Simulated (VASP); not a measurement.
Level of theory: vdW-DF2, VASP's PBE PAW potentials (set 64) (plane waves; VASP 6.6.1).

VASP ran on this input.

### INCAR
```
SYSTEM = CdSe
PREC = Accurate
ENCUT = 520
EDIFF = 1E-7
NELM = 100
ALGO = Normal
LREAL = .FALSE.
LASPH = .TRUE.
ISMEAR = 0
SIGMA = 0.05
GGA = ML
ZAB_VDW = -1.8867
LUSE_VDW = .TRUE.
AGGAC = 0.0
LMAXMIX = 4
LWAVE = .FALSE.
LCHARG = .FALSE.
LORBIT = 11
ICHARG = 11
```

File POSCAR:
```
CdSe
4.5076810
  0.0000000000   0.7071068131   0.7071068131
  0.7071068131   0.0000000000   0.7071068131
  0.7071068131   0.7071068131   0.0000000000
Cd Se
1 1
Direct
  0.0000000000   0.0000000000   0.0000000000
  0.2500000000   0.2500000000   0.2500000000
```

### KPOINTS
```
k-points along high-symmetry lines
15
Line-mode
Reciprocal
  0.000000   0.000000   0.000000 ! GAMMA
 -0.500000  -0.500000   0.000000 ! X

 -0.500000  -0.500000   0.000000 ! X
 -0.375000  -0.375000   0.250000 ! U

 -0.375000  -0.000000   0.375000 ! K
  0.000000   0.000000   0.000000 ! GAMMA

  0.000000   0.000000   0.000000 ! GAMMA
 -0.000000  -0.000000   0.500000 ! L

 -0.000000  -0.000000   0.500000 ! L
 -0.500000  -0.250000   0.250000 ! W

 -0.500000  -0.250000   0.250000 ! W
 -0.500000  -0.500000   0.000000 ! X
```

POTCAR, in this order: Cd Se (PBE.64 set). Program: vasp_std. Read from the step before: CHGCAR.

Output of the run:

**OSZICAR**
```
       N       E                     dE             d eps       ncg     rms          rms(c)
DAV:   1     0.110844900827E+03    0.11084E+03   -0.87828E+03  2364   0.121E+03
DAV:   2     0.517179500417E+01   -0.10567E+03   -0.10147E+03  2775   0.285E+02
DAV:   3     0.504480486776E+00   -0.46673E+01   -0.46054E+01  2635   0.606E+01
DAV:   4     0.476065478360E+00   -0.28415E-01   -0.28042E-01  2705   0.469E+00
DAV:   5     0.475876901169E+00   -0.18858E-03   -0.18857E-03  2620   0.351E-01
DAV:   6     0.475874743447E+00   -0.21577E-05   -0.21577E-05  2755   0.353E-02
DAV:   7     0.475874710088E+00   -0.33359E-07   -0.33352E-07  2645   0.394E-03
   1 F= 0.47587471E+00 E0= 0.47742715E+00  d E =-.310488E-02
```

### OUTCAR
```
 val. band max:       -0.0539365275   @ k =   0.0000   0.0000   0.0000

 cond. band min:       0.2663556477   @ k =   0.0000   0.0000   0.0357



 k-point     1 :       0.0000    0.0000    0.0000
  band No.  band energies     occupation
      1     -12.1213      2.00000
      2      -7.7641      2.00000
      3      -7.7641      2.00000
      4      -7.7641      2.00000
      5      -7.5333      2.00000
      6      -7.5333      2.00000
      7      -0.0923      1.74923
      8      -0.0923      1.74923
      9      -0.0923      1.74923
     10      -0.0539      1.05111
     11       5.7400      0.00000
     12       5.7400      0.00000
     13       5.7400      0.00000

 k-point     2 :      -0.0357   -0.0357    0.0000
  band No.  band energies     occupation
      1     -12.1170      2.00000
      2      -7.7622      2.00000
      3      -7.7622      2.00000
      4      -7.7612      2.00000
      5      -7.5339      2.00000
      6      -7.5329      2.00000
      7      -0.4649      2.00000
      8      -0.1149      1.92631
      9      -0.1149      1.92631
     10       0.3296      0.00000
     11       5.6648      0.00000
     12       5.7742      0.00000
     13       5.7742      0.00000

 k-point     3 :      -0.0714   -0.0714    0.0000
  band No.  band energies     occupation
      1     -12.1045      2.00000
      2      -7.7568      2.00000
      3      -7.7568      2.00000
      4      -7.7525      2.00000
      5      -7.5358      2.00000
      6      -7.5315      2.00000
      7      -0.8427      2.00000
      8      -0.1805      1.99973
      9      -0.1805      1.99973
     10       0.7388      0.00000
     11       5.4667      0.00000
     12       5.8746      0.00000
     13       5.8746      0.00000

 k-point     4 :      -0.1071   -0.1071    0.0000
  band No.  band energies     occupation
      1     -12.0843      2.00000
      2      -7.7479      2.00000
      3      -7.7479      2.00000
      4      -7.7379      2.00000
...
```

The density is held fixed in this step, so its total energy and stress have no physical meaning.

The two band-edge lines at the top of the OUTCAR are misleading. The 18 electrons fill nine bands, so band 10 at Γ is the conduction band minimum, but the smearing of 0.05 eV half fills it and VASP lists it as the valence band maximum. The gap between bands 9 and 10 is only 0.038 eV, direct at Γ, without spin–orbit coupling.

The compound is CdSe in the zinc blende structure, whereas wurtzite is the usual form. It was relaxed first, which changed the volume by +17 %.
